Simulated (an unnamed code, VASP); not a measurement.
## Cross-check of MoS2 between VASP and the unnamed code

Aim: how closely do two programs agree when they are given the same cell, functional and k mesh? The cell is taken from a series of runs on this material, whose earlier steps may have relaxed, scaled, displaced or heated it; both programs get it as it stands.

Calculated with the unnamed code; plane waves, with VASP 6.6.1 beside it; zone-centre phonons at PBEsol.

## (1) The structure

The cell holds 3 atoms: 1 Mo and 2 S. Its edges and angles: a = 3.141 Å, b = 3.094 Å, c = 30.000 Å, α = 90.0°, β = 90.0°, γ = 120.5°. Vacuum lies along c.

## (2) the unnamed code: zone-centre phonons, PBEsol

The unnamed code runs on its PAW soft_1 files.

Second derivatives magnify differences that forces hide, and they need a tight electronic threshold.

input.yaml

```yaml
crystal:
  lattice:
    - [3.1406000642, 0.0, 0.0]
    - [-1.5703000321, 2.6654426499, 0.0]
    - [0.0, 0.0, 30.0]
  atoms:
    - { symbol: Mo, position: [0.3324740884, 0.6649481769, 0.3333333333] }
    - { symbol: S, position: [0.6670962891, 0.3341925783, 0.3856469332] }
    - { symbol: S, position: [0.6670962891, 0.3341925783, 0.2810197335] }
  periodic: [true, true, false]
kpoints:
  mp_grid: { grid: [12, 12, 1] }
hamiltonian:
  xc: pbesol
  pseudopotentials: { kind: paw, paw: { folder: soft_1 }, xc_functional: pbe }
scf:
  occupations: { method: fixed }
output:
  eigenvalues: true
phonons:
  method: dfpt
```

Run with:

```
> dft run input.yaml --threads 4 --pin off --max-ram 16384MiB --backend cpu --events-out ev --progress --plain --runs-dir out
```

Numbers of over 12 decimals in the logs are rounded to 6 here.

The log of the run:

```text
zone centre: on kpoints.mp_grid the ground state, and the responses unless they are solved on pairs of k-points, stand on 43 of the mesh's 144 k-points, reduced under 2 symmetry operations, with k and −k counted as one. Each operation leaves every solved displacement unchanged or reverses it
Engine: dft, x86_64-unknown-linux-gnu
Pseudopotentials: kind: paw
Pseudopotential: Mo, paw, valence charge 14, recommended cutoff 420 eV (normal), soft_1/Mo.paw
Pseudopotential: S, paw, valence charge 6, recommended cutoff 420 eV (normal), soft_1/S.paw
Functional definition: PBEsol
  exchange = pbesol_x
  correlation = pbesol_c
Crystal: 3 atoms, lattice volume = 251.133 Å³
Basis set: ecut = 420 eV, 4881 PW (Γ), exchange–correlation on 48×48×432 points (8 copies of the dense FFT grid, shifted against one another)
Bands: 17, of which v1, the nominal top of the filled ones, is band 13 counted from 1 (12 counted from 0)
Symmetry: 4 space group operations
k-points: 43 of 144 (irreducible under 2 space group operations, time reversal used)
Non-local potential: Mo, projectors of the file, l = 0: 3, l = 1: 2, l = 2: 2, l = 3: 1
Non-local potential: S, projectors of the file, l = 0: 2, l = 1: 2, l = 2: 1
PAW form: soft (Blöchl's): semilocal exchange-correlation on the pseudo side does not see the compensation charge
PAW frozen core: Mo, regenerated for the run's functional, and the local potential with it (the file was generated under x = pbe(κ = 0.804, μ = 0.219515), c = pbe(β = 0.066725))
PAW frozen core: S, regenerated for the run's functional, and the local potential with it (the file was generated under x = pbe(κ = 0.804, μ = 0.219515), c = pbe(β = 0.066725))
PAW one-centre angular grid: Mo, 590 points (default); XC on 64 Gauss nodes
PAW one-centre angular grid: S, 110 points (default); XC on 64 Gauss nodes
Initial density: superposition of atomic densities (neutral atoms: chi_scale 0, normalization atom)
Initial wavefunctions: pseudopotential atomic-orbital guess
Functional: x = pbesol(κ = 0.804, μ = 0.123457), c = pbesol(β = 0.046)
SCF iter   1: F=—  HF=-6671.541841 eV  |F-HF|=—  |Δ(HF+E_count)|=         —  Δρ=3.91e-2  dr2=5.47e0  ethr=3.10e-3  ⟨swp⟩=7.5  Hψ=5356  notcnv=0  defer=61
preconditioner: auto → none  [insulator: Δε(μ)=1.810 eV  Ē_g=9.066 eV  n_scr=16 (ndim 8)  ℏωp=9.9 eV  f_vac=0.758  ε∞_Penn≈2.2]
SCF iter   2: F=—  HF=-6672.347539 eV  |F-HF|=—  |Δ(HF+E_count)|=   8.06e-1  Δρ=4.87e-2  dr2=1.70e1  ethr=3.10e-3  ⟨swp⟩=5.7  Hψ=2933  notcnv=0  defer=80  recentre
SCF iter   3: F=—  HF=-6670.475889 eV  |F-HF|=—  |Δ(HF+E_count)|=    1.87e0  Δρ=2.05e-2  dr2=1.66e0  ethr=3.10e-3  ⟨swp⟩=6.0  Hψ=2754  notcnv=0  defer=71
SCF iter   4: F=—  HF=-6670.165805 eV  |F-HF|=—  |Δ(HF+E_count)|=   3.10e-1  Δρ=5.48e-3  dr2=3.33e-2  ethr=3.10e-3  ⟨swp⟩=4.1  Hψ=2032  notcnv=0  defer=73
SCF iter   5: F=—  HF=-6670.160969 eV  |F-HF|=—  |Δ(HF+E_count)|=   4.84e-3  Δρ=1.72e-3  dr2=1.34e-2  ethr=1.28e-4  ⟨swp⟩=4.1  Hψ=1855  notcnv=0  defer=86
SCF iter   6: F=—  HF=-6670.158562 eV  |F-HF|=—  |Δ(HF+E_count)|=   2.41e-3  Δρ=2.50e-4  dr2=1.09e-4  ethr=5.15e-5  ⟨swp⟩=3.6  Hψ=1492  notcnv=0  defer=86
SCF iter   7: F=—  HF=-6670.158557 eV  |F-HF|=—  |Δ(HF+E_count)|=   4.92e-6  Δρ=3.62e-5  dr2=3.28e-6  ethr=4.18e-7  ⟨swp⟩=4.1  Hψ=1944  notcnv=0  defer=86
SCF iter   8: F=—  HF=-6670.158552 eV  |F-HF|=—  |Δ(HF+E_count)|=   5.14e-6  Δρ=1.22e-5  dr2=2.76e-7  ethr=1.26e-8  ⟨swp⟩=4.0  Hψ=1801  notcnv=0  defer=86
SCF iter   9: F=—  HF=-6670.158547 eV  |F-HF|=—  |Δ(HF+E_count)|=   4.75e-6  Δρ=1.51e-6  dr2=8.94e-9  ethr=1.06e-9  ⟨swp⟩=3.4  Hψ=1473  notcnv=0  defer=84
SCF iter  10: F=-6670.158547 eV  HF=-6670.158547 eV  |F-HF|=1.36e-11  |Δ(HF+E_count)|=  3.38e-10  Δρ=2.38e-7  dr2=9.73e-11  ethr=1.00e-12  ⟨swp⟩=21.0  Hψ=10896  notcnv=0
SCF 1 converged in 10 iterations: F = -6670.158547 eV  dr2 = 9.73e-11
  greatest PAW one-centre occupation: 0.999 electrons in one spin orbital (limit 2), on the Mo atom at site 0 (counted from 0), in its partial waves of l = 0
DFPT response loops at Γ: preconditioner auto → none (the input reference at scf.mixing.eps_inf says where Resta's filter doesn't serve); β = 0.50; Broyden in place of MSR1
SCF converged after 10 iterations
Free energy (F): -6670.158547 eV
Harris-Foulkes:  -6670.158547 eV  (|F-HF|=1.36e-11)
Internal energy: -6670.158547 eV  (E = F + TS)
E sigma→0 (E₀):  -6670.158547 eV
Fermi energy:    -5.917718 eV
--- Per-component energies (eV) ---
  E_band       = -576.151739
  E_kinetic    = 636.098614
  E_local      = -46118.277820  (includes V_loc(G=0)·N_el)
  E_nonlocal   = 219.161190
  E_hartree    = 22626.345381
  E_xc         = -352.383753
  E_vxc        = -385.875853  (∫ρ·V_xc dr)
  E_paw        = -4338.710126  (= ΣΔE_a)
  E_vpaw       = -179.949182  (= ΣTr[D̂ρ^β])
  E_aug_tail   = 0.000041  (compensation charges beyond the density's cutoff)
  E_ewald      = 20657.274727
  E_core_change = 0.333199  (= ΣΔE_core)
  E_smearing   = -0.000000  (= −TS)
  E_closure    = 0.000000  (closes the sum)
  Σ components = -6670.158547   (vs F -6670.158547, Δ=0.00e0)
--- Band table (eV; the first three rows and the last of 43) ---
  k-point 0: bands = [... 9 lower, -7.9034, -7.3795, -7.2357, -6.1328, -3.0102, -2.8948, -2.8017, -2.6109]
  k-point 1: bands = [... 9 lower, -8.2968, -7.5698, -7.0141, -6.1575, -3.0732, -2.9485, -2.9360, -2.8102]
  k-point 2: bands = [... 9 lower, -8.1411, -8.0118, -6.9832, -6.3240, -3.5170, -3.2363, -3.1841, -2.3667]
  k-point 42: bands = [... 9 lower, -9.2989, -9.0088, -7.6438, -6.3721, -3.6491, -2.9324, -2.7771, -1.0404]
--- Phonons (Γ-DFPT): 6 representative perturbations + reference, on 43 of 144 k-points (Σ response iterations 29) ---
  k mesh reduced under 2 symmetry operations, with k and −k counted as one. Each operation leaves every solved displacement unchanged or reverses it
  ASR residual: 5.652e-4 → 0.000e0 eV/Å²; symmetrization residual: 1.061e-5 eV/Å²
  ASR residual per site (eV/Å²): 5.65e-4 8.67e-5 8.67e-5
  Γ frequencies (cm⁻¹): 0.00 0.00 0.00 286.77 289.16 388.16 392.20 408.94 476.31
  non-analytic LO–TO correction: not included (Born effective charges unavailable; polar crystals: no LO–TO splitting at Γ)
```

Elapsed: 28 s, on 4 threads of Intel Xeon Platinum 8488C (Sapphire Rapids), shared host; peak memory 1.1 GiB.

## (3) VASP: zone-centre phonons, PBEsol

The same cell, functional and mesh now go to VASP, with its own data sets and cutoff.

Lines of VASP's logs that name or quote its potential files are left out.

INCAR

```
SYSTEM = MoS2
PREC = Accurate
ENCUT = 500
EDIFF = 1E-08
NELM = 120
ISMEAR = 0
SIGMA = 0.01
LREAL = .FALSE.
ALGO = Normal
GGA = PS
NBANDS = 19
LASPH = .TRUE.
LORBIT = 11
LWAVE = .FALSE.
LCHARG = .FALSE.
ISIF = 2
IBRION = 8
GGA_COMPAT = .FALSE.
EFERMI = MIDGAP
NELMDL = -8
KPAR = 2
```

POSCAR

```
MoS2
1.0
    3.1406000642      0.0000000000      0.0000000000
   -1.5703000321      2.6654426499      0.0000000000
    0.0000000000      0.0000000000     30.0000000000
Mo S
1 2
Direct
    0.3324740884      0.6649481769      0.3333333333
    0.6670962891      0.3341925783      0.3856469331
    0.6670962891      0.3341925783      0.2810197334
```

KPOINTS

```
Automatic mesh
0
Gamma
12 12 1
0 0 0
```

Potentials, in the order of the species: Mo_sv and S (PBE family, release 64).

Run with:

```
> mpirun -np 2 vasp_std
```

The log of the run:

```text
[banner, memory and clock lines left out]
running    2 mpi-ranks, on    1 nodes
 distrk:  each k-point on    1 cores,    2 groups
 distr:  one band on    1 cores,    1 groups

 POSCAR found type information on POSCAR MoS
 POSCAR found :  2 types and       3 ions
|                                                                             |
|               ----> ADVICE to this user running VASP <----                  |
|                                                                             |
|     You enforced a specific xc type in the INCAR file but a different       |
|     [... a line on the potential file left out ...]
|     I HOPE YOU KNOW WHAT YOU ARE DOING!                                     |
|                                                                             |

 LDA part: xc-table for (Slater+PW92), standard interpolation
 POSCAR, INCAR and KPOINTS ok, starting setup
 FFT: planning ... GRIDC
 FFT: planning ... GRID_SOFT
 FFT: planning ... GRID
 WAVECAR not read
 entering main loop
       N       E                     dE             d eps       ncg     rms          rms(c)
DAV:   1     0.149644321554E+03    0.14964E+03   -0.12815E+04  2306   0.100E+03
DAV:   2    -0.121523393676E+02   -0.16180E+03   -0.15813E+03  2345   0.216E+02
DAV:   3    -0.246775670652E+02   -0.12525E+02   -0.12478E+02  2247   0.564E+01
DAV:   4    -0.248318130753E+02   -0.15425E+00   -0.15386E+00  2176   0.701E+00
DAV:   5    -0.248348802026E+02   -0.30671E-02   -0.30667E-02  2145   0.939E-01
DAV:   6    -0.248349942292E+02   -0.11403E-03   -0.11402E-03  2236   0.164E-01
DAV:   7    -0.248349995921E+02   -0.53629E-05   -0.53627E-05  2193   0.307E-02
DAV:   8    -0.248349998930E+02   -0.30083E-06   -0.30076E-06  2247   0.668E-03    0.267E+01
DAV:   9    -0.237680062274E+02    0.10670E+01   -0.93342E+00  1749   0.195E+01    0.909E+00
DAV:  10    -0.236245256052E+02    0.14348E+00   -0.48470E+00  1790   0.127E+01    0.625E+00
DAV:  11    -0.234126255572E+02    0.21190E+00   -0.11190E+00  1823   0.655E+00    0.168E+00
DAV:  12    -0.234129653395E+02   -0.33978E-03   -0.42599E-02  2010   0.126E+00    0.962E-01
DAV:  13    -0.234082868660E+02    0.46785E-02   -0.23471E-02  1853   0.101E+00    0.124E-01
DAV:  14    -0.234080093102E+02    0.27756E-03   -0.86586E-04  1870   0.207E-01    0.604E-02
[...]
DAV:  23    -0.234085908039E+02   -0.94354E-05   -0.29097E-07  1752   0.166E-03    0.376E-04
DAV:  24    -0.234085952188E+02   -0.44149E-05   -0.10450E-07  1952   0.750E-04    0.376E-04
DAV:  25    -0.234085975017E+02   -0.22829E-05   -0.38749E-08  1792   0.461E-04    0.329E-04
DAV:  26    -0.234085983571E+02   -0.85539E-06   -0.91649E-09  1734   0.403E-04    0.124E-04
DAV:  27    -0.234085985733E+02   -0.21614E-06   -0.36566E-10  1511   0.112E-04    0.831E-05
DAV:  28    -0.234085986324E+02   -0.59192E-07    0.43352E-10  1248   0.710E-05    0.344E-05
DAV:  29    -0.234085986485E+02   -0.16007E-07    0.60422E-10  1159   0.313E-05    0.105E-05
DAV:  30    -0.234085986501E+02   -0.16134E-08    0.68490E-10  1057   0.151E-05
   1 F= -.23408599E+02 E0= -.23408599E+02  d E =0.000000E+00
 Linear response reoptimize wavefunctions to high precision
DAV:   1    -0.234085986510E+02   -0.89767E-09    0.67523E-10  1141   0.969E-06
DAV:   2    -0.234085986509E+02    0.21828E-10    0.68267E-10  1150   0.327E-06
 Linear response DOF=           6
 Linear response progress:
  Degree of freedom:   1/  6
       N       E                     dE             d eps       ncg     rms          rms(c)
RMM:   1    -0.767685103931E+00   -0.76769E+00    0.36476E+00  3089   0.202E+01
RMM:   2    -0.563597683899E+00    0.20409E+00   -0.27362E-01  4237   0.350E+00    0.193E-01
RMM:   3    -0.562570767105E+00    0.10269E-02   -0.80609E-03  5339   0.534E-01    0.107E-01
RMM:   4    -0.561318192874E+00    0.12526E-02   -0.83934E-04  6134   0.179E-01    0.352E-02
RMM:   5    -0.561157485014E+00    0.16071E-03   -0.81963E-05  6407   0.525E-02    0.720E-03
RMM:   6    -0.561234530075E+00   -0.77045E-04   -0.78818E-06  5839   0.176E-02    0.194E-03
RMM:   7    -0.561262047902E+00   -0.27518E-04   -0.84305E-06  6218   0.700E-03    0.109E-03
[...]
RMM:  12    -0.561271814920E+00   -0.45694E-06   -0.29195E-07  6572   0.279E-04    0.913E-06
RMM:  13    -0.561272009489E+00   -0.19457E-06    0.93376E-08  6659   0.171E-04    0.334E-06
RMM:  14    -0.561272059829E+00   -0.50340E-07    0.87137E-08  6749   0.113E-04    0.291E-06
RMM:  15    -0.561272178877E+00   -0.11905E-06    0.18053E-07  6180   0.867E-05    0.703E-07
RMM:  16    -0.561272138502E+00    0.40375E-07    0.11992E-07  5696   0.662E-05    0.270E-06
RMM:  17    -0.561272141314E+00   -0.28122E-08   -0.23655E-08  5249   0.551E-05    0.354E-06
 first order change of Fermi-energy   0.58354E-03
 force on displaced ion       1 direction 1 : -21.291  -0.006   0.000
 Linear response progress:
  Degree of freedom:   2/  6
       N       E                     dE             d eps       ncg     rms          rms(c)
RMM:   1    -0.763235709903E+00   -0.76324E+00    0.37064E+00  1796   0.203E+01
RMM:   2    -0.560118494016E+00    0.20312E+00   -0.27506E-01  2463   0.349E+00    0.197E-01
RMM:   3    -0.558979819951E+00    0.11387E-02   -0.72583E-03  3071   0.533E-01    0.107E-01
RMM:   4    -0.557727551599E+00    0.12523E-02   -0.94832E-04  3486   0.183E-01    0.361E-02
[...]
RMM:   8    -0.768761879196E+00    0.26482E-06   -0.14429E-06  3291   0.212E-03    0.574E-04
RMM:   9    -0.768760856072E+00    0.10231E-05   -0.12517E-06  3421   0.103E-03    0.221E-04
RMM:  10    -0.768762103560E+00   -0.12475E-05    0.59625E-07  3279   0.541E-04    0.146E-04
RMM:  11    -0.768762260784E+00   -0.15722E-06   -0.23472E-07  3279   0.356E-04    0.578E-05
RMM:  12    -0.768761738775E+00    0.52201E-06   -0.27400E-07  3083   0.274E-04    0.320E-05
RMM:  13    -0.768761914539E+00   -0.17576E-06   -0.10736E-06  3251   0.174E-04    0.179E-05
RMM:  14    -0.768762129329E+00   -0.21479E-06   -0.13022E-07  3095   0.144E-04    0.165E-05
RMM:  15    -0.768762082461E+00    0.46869E-07   -0.11172E-07  3392   0.829E-05    0.373E-06
RMM:  16    -0.768762082807E+00   -0.34614E-09    0.29538E-07  3144   0.849E-05    0.340E-06
RMM:  17    -0.768762064391E+00    0.18416E-07    0.24166E-07  3093   0.763E-05    0.172E-06
RMM:  18    -0.768762077296E+00   -0.12906E-07    0.24265E-07  3138   0.684E-05    0.926E-07
RMM:  19    -0.768762077998E+00   -0.70177E-09    0.36628E-07  3071   0.610E-05    0.696E-07
RMM:  20    -0.768762082476E+00   -0.44783E-08   -0.57967E-07  3012   0.576E-05    0.427E-07
RMM:  21    -0.768762086328E+00   -0.38518E-08    0.11911E-06  3000   0.562E-05    0.241E-07
RMM:  22    -0.768762085365E+00    0.96281E-09   -0.30922E-07  2932   0.544E-05    0.117E-07
RMM:  23    -0.768762088628E+00   -0.32621E-08    0.15722E-06  2712   0.538E-05    0.960E-08
 first order change of Fermi-energy  -0.54059E-03
 force on displaced ion       1 direction 3 :  -0.000  -0.009 -32.060
 Linear response progress:
  Degree of freedom:   4/  6
       N       E                     dE             d eps       ncg     rms          rms(c)
RMM:   1    -0.104569565963E+00   -0.10457E+00   -0.12726E-01  6951   0.177E+00
RMM:   2    -0.903559410337E-01    0.14214E-01   -0.11380E-02  4729   0.552E-01    0.125E-01
RMM:   3    -0.907101825798E-01   -0.35424E-03   -0.46628E-04  4847   0.123E-01    0.710E-02
RMM:   4    -0.909640986531E-01   -0.25392E-03   -0.68171E-05  4912   0.496E-02    0.140E-02
RMM:   5    -0.909463414519E-01    0.17757E-04   -0.34575E-06  5226   0.108E-02    0.581E-03
RMM:   6    -0.909249901867E-01    0.21351E-04   -0.55366E-07  5080   0.399E-03    0.187E-03
RMM:   7    -0.909346868467E-01   -0.96967E-05   -0.11714E-07  5030   0.140E-03    0.538E-04
RMM:   8    -0.909345345288E-01    0.15232E-06    0.31401E-08  5288   0.374E-04    0.187E-04
RMM:   9    -0.909341730261E-01    0.36150E-06    0.54162E-08  5190   0.122E-04    0.852E-05
RMM:  10    -0.909335797226E-01    0.59330E-06    0.39919E-09  4956   0.115E-04    0.123E-05
RMM:  11    -0.909336836409E-01   -0.10392E-06   -0.19292E-08  5488   0.617E-05    0.493E-06
RMM:  12    -0.909337199971E-01   -0.36356E-07    0.22365E-08  5300   0.498E-05    0.115E-06
RMM:  13    -0.909337207572E-01   -0.76006E-09    0.64758E-09  5208   0.460E-05    0.561E-07
 first order change of Fermi-energy  -0.25861E-03
 force on displaced ion       2 direction 1 : -10.146   0.001  -0.001
 Linear response progress:
  Degree of freedom:   5/  6
       N       E                     dE             d eps       ncg     rms          rms(c)
RMM:   1    -0.103308682364E+00   -0.10331E+00   -0.12436E-01  4010   0.177E+00
RMM:   2    -0.895505451948E-01    0.13758E-01   -0.11292E-02  2728   0.545E-01    0.124E-01
RMM:   3    -0.898963050046E-01   -0.34576E-03   -0.47357E-04  2796   0.122E-01    0.711E-02
RMM:   4    -0.901517196606E-01   -0.25541E-03   -0.67819E-05  2849   0.494E-02    0.138E-02
RMM:   5    -0.901336594240E-01    0.18060E-04   -0.42995E-06  2834   0.125E-02    0.749E-03
RMM:   6    -0.901170231241E-01    0.16636E-04   -0.12146E-06  2674   0.629E-03    0.303E-03
RMM:   7    -0.901117860269E-01    0.52371E-05   -0.15045E-07  3005   0.249E-03    0.138E-03
RMM:   8    -0.901198193446E-01   -0.80333E-05   -0.81147E-08  2849   0.111E-03    0.335E-04
RMM:   9    -0.901196155612E-01    0.20378E-06   -0.11329E-10  3021   0.278E-04    0.726E-05
RMM:  10    -0.901190540347E-01    0.56153E-06    0.32726E-09  2939   0.117E-04    0.259E-05
RMM:  11    -0.901188014733E-01    0.25256E-06   -0.38548E-08  3078   0.809E-05    0.983E-06
RMM:  12    -0.901189075591E-01   -0.10609E-06   -0.35533E-08  2975   0.538E-05    0.355E-06
RMM:  13    -0.901188845474E-01    0.23012E-07   -0.70712E-08  3050   0.465E-05    0.138E-06
RMM:  14    -0.901188917824E-01   -0.72350E-08    0.84567E-10  2731   0.429E-05    0.874E-07
 first order change of Fermi-energy  -0.15229E+00
 force on displaced ion       2 direction 2 :   0.000 -10.370  -0.303
 Linear response progress:
  Degree of freedom:   6/  6
       N       E                     dE             d eps       ncg     rms          rms(c)
RMM:   1    -0.177400807065E+00   -0.17740E+00   -0.12284E-01  4102   0.190E+00
RMM:   2    -0.159610065575E+00    0.17791E-01   -0.14480E-02  2775   0.610E-01    0.378E-01
RMM:   3    -0.159718728750E+00   -0.10866E-03   -0.10782E-03  2625   0.184E-01    0.279E-01
RMM:   4    -0.159948156496E+00   -0.22943E-03   -0.48259E-04  2577   0.128E-01    0.637E-02
RMM:   5    -0.159874336114E+00    0.73820E-04   -0.21985E-04  2548   0.887E-02    0.295E-02
RMM:   6    -0.159887337850E+00   -0.13002E-04   -0.11650E-05  2730   0.218E-02    0.620E-03
RMM:   7    -0.159888009213E+00   -0.67136E-06   -0.63105E-07  2961   0.580E-03    0.318E-03
RMM:   8    -0.159890753688E+00   -0.27445E-05   -0.58869E-08  2883   0.135E-03    0.144E-03
RMM:   9    -0.159894657427E+00   -0.39037E-05   -0.57364E-08  2812   0.764E-04    0.601E-04
RMM:  10    -0.159897708370E+00   -0.30509E-05   -0.59448E-08  2953   0.441E-04    0.182E-04
RMM:  11    -0.159900051490E+00   -0.23431E-05   -0.77790E-08  2850   0.468E-04    0.211E-04
RMM:  12    -0.159901595099E+00   -0.15436E-05   -0.65811E-08  2944   0.286E-04    0.688E-05
RMM:  13    -0.159902706114E+00   -0.11110E-05   -0.10872E-07  2998   0.191E-04    0.452E-05
RMM:  14    -0.159902804653E+00   -0.98540E-07   -0.52119E-08  3038   0.139E-04    0.320E-05
RMM:  15    -0.159902831549E+00   -0.26895E-07   -0.47823E-08  3124   0.125E-04    0.156E-05
RMM:  16    -0.159902878821E+00   -0.47272E-07   -0.12624E-07  3167   0.809E-05    0.746E-06
RMM:  17    -0.159902889860E+00   -0.11039E-07   -0.38685E-08  3064   0.625E-05    0.540E-06
RMM:  18    -0.159902884134E+00    0.57260E-08   -0.55982E-08  3129   0.583E-05    0.265E-06
 first order change of Fermi-energy  -0.23787E+00
 force on displaced ion       2 direction 3 :   0.000  -0.308 -17.803
 Linear response finished
```

(Continued in part 2 of 2.)

[Lines on the potential files, build, host, timing and source positions are cut from VASP's logs without a mark.]

[Logs are printed without paths, hosts, clocks, repeated set-up lines and the standing remarks that a program may print on its own settings, such as how far it seeks lower states.]

[Hosts, paths, dates, database ids (printed as entryN), source tags and the programs' standing remarks are cut or masked in the printed files.]
